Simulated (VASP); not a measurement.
Os (hcp) is relaxed at rising pressure, each step from the one before. Symmetry mostly holds the structure type, and other phases were not tried. The mesh follows the cell, and a change of mesh leaves a small step in the series.

Here is the system:

Os is taken in the hexagonal space group P6₃/mmc (No. 194), the hcp (Mg type) structure, Pearson symbol hP2. Conventional cell: a = b = 2.7525 Å, c = 4.3500 Å, α = β = 90.00°, γ = 120.00°. Os on 2c has 12 Os at 2.694–2.752 Å (anticuboctahedral). (Neighbours: up to the widest gap in distance over summed covalent radii, below 1.35, at either atom.)

The numbers are results of PBE GGA, VASP's PBE PAW potentials (set 64) (plane waves; VASP 6.6.1), not measurements. Settings: 500 eV cut-off, 15×15×9 Γ-centred mesh, first-order Methfessel-Paxton smearing of 0.10 eV, potentials Os.

Unless said otherwise, spin-orbit coupling is left out, though it shifts the bands of the heavy elements here.

```tsv
P (GPa)	V (Å³/atom)	H − H(0) (eV/atom)	space group	gap on the mesh (eV)	k-mesh
0	14.27	0.000	P6_3/mmc	0.00	15×15×9
5	14.10	0.443	P6_3/mmc	0.00	15×15×9
10	13.94	0.880	P6_3/mmc	0.00	15×15×9
20	13.65	1.741	P6_3/mmc	0.00	15×15×9
30	13.39	2.585	P6_3/mmc	0.00	15×15×9
45	13.05	3.822	P6_3/mmc	0.00	16×16×9
```

Pressures at which the relaxation failed are left out.
